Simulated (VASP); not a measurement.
# VASP inputs for LaYN2 (ordered alloy on wurtzite lattice)

INCAR

```
IBRION = 2
NBANDS = 24
EDIFFG = -5E-3
EDIFF = 1E-7
PREC = Accurate
GGA = PE
LCHARG = .FALSE.
SIGMA = 0.02
LREAL = .FALSE.
LASPH = .TRUE.
LWAVE = .FALSE.
ENCUT = 600
ISIF = 3
NELM = 120
ISMEAR = -1
NSW = 40
```

KPOINTS

```
KPOINTS created by Atomic Simulation Environment
0
Gamma
6 6 4
0 0 0
```

POSCAR

```
Y  La N
 1.0000000000000000
     4.1246141282000002    0.0000000000000000    0.0000000000000000
    -2.0623070641000001    3.5720206158000001    0.0000000000000000
     0.0000000000000000    0.0000000000000000    6.7354948714000002
 Y   La  N
   1   1   2
Cartesian
 -0.0000000002062307  2.3813470773190675  0.0000000000000000
  2.0623070643062311  1.1906735384809326  3.3677474357000001
 -0.0000000002062307  2.3813470773190675  2.5258105767750001
  2.0623070643062311  1.1906735384809326  5.8935580124750002
```

VASP ran with the recommended PBE PAW datasets (32 valence electrons in the cell).

**Question.** Estimate the main results of this run.

**Answer.** relaxed cell vector lengths 4.029, 4.029, 5.652 Å; relaxed cell volume 79.46 Å³.

Cost: the PBE relaxation behind this (4 atoms in its input) took 4.7 min on one MPI rank of Intel Xeon Platinum 8488C. Command: `mpirun -np 1 vasp_std`. The host was shared with other jobs.
